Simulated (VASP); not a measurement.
Set up this calculation in VASP 6.6.1, as the native input.

| Item | Value |
| --- | --- |
| Task | single point |
| Functional | r2SCAN |
| Potentials or basis | VASP PAW PBE potentials, release 64 (Ni, V_sv, Se) |
| Cutoff | 520 eV |
| k mesh | 3 × 4 × 4, shifted |
| Occupations | fermi-dirac, width 0.1 eV |
| Spin | no spin polarisation |
| Dipole correction | no |
| Further INCAR settings | ALGO = Normal; EDIFF = 1e-06; NBANDS = 39 |

V2NiSe4:

```
Ni V Se
1.0
     5.65765    0.24751    0.62766
     0.19437    4.86714    0.36060
     0.10759    0.21832    4.88733
Ni V Se
1 2 4
Direct
  0.96078 0.03943 0.12885
  0.44498 0.20353 0.19059
  0.71134 0.66605 0.88940
  0.19796 0.62859 0.90692
  0.65269 0.19464 0.65954
  0.31414 0.69912 0.39110
  0.93014 0.49852 0.35448
```

The cell was built by a generator and needn't be a form met in nature.

One way to write it, as run:

POSCAR

```
V2NiSe4
1.0
    5.6576460000      0.2475130000      0.6276620000
    0.1943730000      4.8671360000      0.3606040000
    0.1075900000      0.2183220000      4.8873270000
Ni V Se
1 2 4
Direct
    0.9607760000      0.0394300000      0.1288490000
    0.4449780000      0.2035300000      0.1905930000
    0.7113370000      0.6660480000      0.8894010000
    0.1979600000      0.6285870000      0.9069210000
    0.6526880000      0.1946400000      0.6595410000
    0.3141380000      0.6991250000      0.3910950000
    0.9301440000      0.4985220000      0.3544830000
```

INCAR.step1

```
  PREC = Accurate
  ENCUT = 520
  ISMEAR = -1
  SIGMA = 0.1
  LREAL = False
  LASPH = True
  NELM = 80
  NBANDS = 39
  GGA = PE
  ALGO = Normal
  EDIFF = 1E-4
  LWAVE = True
  LCHARG = False
```

INCAR.step2

```
  PREC = Accurate
  ENCUT = 520
  EDIFF = 1E-6
  ISMEAR = -1
  SIGMA = 0.1
  LREAL = False
  LASPH = True
  NELM = 80
  ALGO = Normal
  ISIF = 2
  LWAVE = False
  LCHARG = False
  METAGGA = R2SCAN
  LMIXTAU = True
  NBANDS = 39
  ISTART = 1
```

KPOINTS

```
Automatic mesh
0
Gamma
  3 4 4
  0.5 0 0
```

Potentials or basis: VASP PAW PBE potentials, release 64 (Ni, V_sv, Se).

Run with:

```bash
$ cat potpaw_PBE.64/Ni/POTCAR potpaw_PBE.64/V_sv/POTCAR potpaw_PBE.64/Se/POTCAR > POTCAR
$ cp INCAR.step1 INCAR
$ mpirun -np 1 vasp_std > vasp.out
$ cp INCAR.step2 INCAR
$ mpirun -np 1 vasp_std > vasp.out
```

Results of the run:

```
Pressure               : -4.3 GPa
Largest force          : 3.298 eV/Å
Band gap on the k mesh : none (metal or under the smearing width)
```

Caveat: the k mesh is coarse (spacing up to 0.37 Å⁻¹), so the values aren't converged; the PAW data sets were made with another functional, which shifts forces and pressure a little; the run has no spin polarisation.

It took 6.9 min on 1 thread of Intel(R) Xeon(R) Platinum 8559C (Emerald Rapids) (shared host), peak memory 0.31 GiB.
